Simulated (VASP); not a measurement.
All values below come from PBE GGA, VASP's PBE PAW potentials (set 64) (plane waves; VASP).

VASP ran on this input.

### KPOINTS
```
Regular mesh
0
gamma
7 7 7
```

File POSCAR:
```
HfSi2
1
    1.8035150000    -7.2164190000     0.0000000000
    1.8035150000     7.2164190000     0.0000000000
    0.0000000000     0.0000000000     3.6088400000
Hf Si
2 4
Direct
  0.8942600000   0.1057400000   0.2500000000
  0.1057400000   0.8942600000   0.7500000000
  0.2502100000   0.7497900000   0.2500000000
  0.7497900000   0.2502100000   0.7500000000
  0.4471700000   0.5528300000   0.7500000000
  0.5528300000   0.4471700000   0.2500000000
```

**INCAR**
```
ALGO  =  Normal
EDIFF  =  1E-6
ENCUT  =  300
GGA  =  PE
ISIF  =  2
ISMEAR  =  -1
LASPH  =  .True.
LCHARG  =  .False.
LMAXMIX  =  6
LREAL  =  .False.
LWAVE  =  .False.
NELM  =  100
PREC  =  Accurate
SIGMA  =  0.136
SYSTEM  =  HfSi2
```

POTCAR, in this order: Hf_pv Si (PBE.64 set). Program: vasp_std.

Output of the run:

**OSZICAR**
```
       N       E                     dE             d eps       ncg     rms          rms(c)
DAV:   1     0.862290406492E+02    0.86229E+02   -0.13481E+04  2976   0.975E+02
DAV:   2    -0.403315425724E+02   -0.12656E+03   -0.12352E+03  3452   0.232E+02
DAV:   3    -0.460602958297E+02   -0.57288E+01   -0.56344E+01  3650   0.384E+01
DAV:   4    -0.461434509778E+02   -0.83155E-01   -0.82709E-01  3424   0.543E+00
DAV:   5    -0.461450513653E+02   -0.16004E-02   -0.15983E-02  3620   0.617E-01    0.691E+01
DAV:   6    -0.449572654760E+02    0.11878E+01   -0.36689E+00  3254   0.867E+00    0.433E+01
DAV:   7    -0.448855803239E+02    0.71685E-01   -0.12637E+00  3398   0.602E+00    0.390E+00
DAV:   8    -0.448352705456E+02    0.50310E-01   -0.35745E-01  3180   0.288E+00    0.966E-01
DAV:   9    -0.448363991480E+02   -0.11286E-02   -0.17746E-02  3512   0.768E-01    0.644E-01
DAV:  10    -0.448359735756E+02    0.42557E-03   -0.28623E-03  3410   0.226E-01    0.352E-01
DAV:  11    -0.448359738100E+02   -0.23437E-06   -0.17249E-04  3464   0.695E-02    0.506E-02
DAV:  12    -0.448359720710E+02    0.17390E-05   -0.83133E-06  3528   0.165E-02    0.167E-02
DAV:  13    -0.448359713506E+02    0.72049E-06   -0.24547E-06  2748   0.861E-03
   1 F= -.44835971E+02 E0= -.44792303E+02  d E =-.873362E-01
```

OUTCAR:
```
------------------------ aborting loop because EDIFF is reached ----------------------------------------
  FORCE on cell =-STRESS in cart. coord.  units (eV):
  Direction    XX          YY          ZZ          XY          YZ          ZX
  --------------------------------------------------------------------------------------
  Total        4.4301999      3.5418009      4.2464532      0.0000000     -0.0000000      0.0000000
  in kB       75.5604935     60.4081599     72.4265509      0.0000000     -0.0000000      0.0000000
  external PRESSURE =      69.4650681 kB  Pullay stress =       0.0000000 kB
  volume of cell :       93.94
      direct lattice vectors                 reciprocal lattice vectors
     1.803515000 -7.216419000  0.000000000     0.277236397 -0.069286442  0.000000000
     1.803515000  7.216419000  0.000000000     0.277236397  0.069286442  0.000000000
     0.000000000  0.000000000  3.608840000     0.000000000  0.000000000  0.277097350
  FREE ENERGIE OF THE ION-ELECTRON SYSTEM (eV)
  ---------------------------------------------------
  free  energy   TOTEN  =       -44.8359713506 eV

  energy  without entropy=      -44.7486351484  energy(sigma->0) =      -44.79230325
```
(Selected blocks of OUTCAR.)

At this cut-off the stress carries a Pulay error, which pulls relaxed volumes low.

The structure comes from a computed database's HfSi2 entry (Cmcm); how it stands against other phases isn't given here. The cell was not relaxed at this level.
